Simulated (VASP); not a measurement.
Crystal: GaF.

```xyz
2
Lattice="2.8877 0.0000 0.0000 0.0000 2.8877 0.0000 0.0000 0.0000 3.9161" Properties=species:S:1:pos:R:3 pbc="T T T"
Ga    0.0000    0.0000    0.0000
F     1.4438    1.4438    1.9581
```

The cell was built by a generator and needn't be a form met in nature.

The cell isn't the ideal one: species swapped into the MgIn type (P4/mmm, No. 123).

```yaml
Program: VASP 6.6.1
Task: relaxation of cell and atoms
Functional: PBE
Potentials_or_basis: VASP PAW PBE potentials, release 64 (Ga_d, F)
Cutoff: 600 eV
k_mesh: 6 × 6 × 4
Occupations: gaussian, width 0.1 eV
Spin: no spin polarisation
```

At the start: pressure -4.6 GPa; volume 16.33 Å³/atom.

Where does the relaxation end?

Over 9 steps the energy falls by 125.3 meV/atom and the volume is 15.96 Å³/atom (-2.2 %); space group Pm-3m (No. 221, to 0.05 Å).

The path:
```csv
step,energy change (eV),largest force (eV/Å),pressure (GPa),volume (Å³)
1,0.0000,0.0000,-4.58,32.65
2,-0.1411,0.0000,-0.46,30.45
3,-0.1681,0.0000,1.73,29.42
4,-0.1710,0.0000,3.07,28.92
5,-0.2059,0.0000,1.89,29.84
6,-0.2461,0.0000,-1.05,32.56
7,-0.2461,0.0000,-0.93,32.44
8,-0.2504,0.0000,-0.34,32.04
9,-0.2506,0.0000,-0.19,31.92
```

Final structure:
```cif
data_structure
_symmetry_space_group_name_H-M 'P 1'
_symmetry_Int_Tables_number 1
_cell_length_a 3.1563
_cell_length_b 3.1563
_cell_length_c 3.2043
_cell_angle_alpha 90.000
_cell_angle_beta 90.000
_cell_angle_gamma 90.000
_cell_volume 31.92
loop_
_atom_site_label
_atom_site_type_symbol
_atom_site_fract_x
_atom_site_fract_y
_atom_site_fract_z
_atom_site_occupancy
Ga1 Ga 0.00000 0.00000 0.00000 1
F1 F 0.50000 0.50000 0.50000 1
```

Time and hardware: the PBE cell relaxation behind this (2 atoms in its input) needed 81 s (wall time) on one MPI rank of Intel Xeon Platinum 8259CL (Skylake/Cascade Lake). Command: `mpirun -np 1 vasp_std > vasp.out`. The host was shared, so the time is rough.
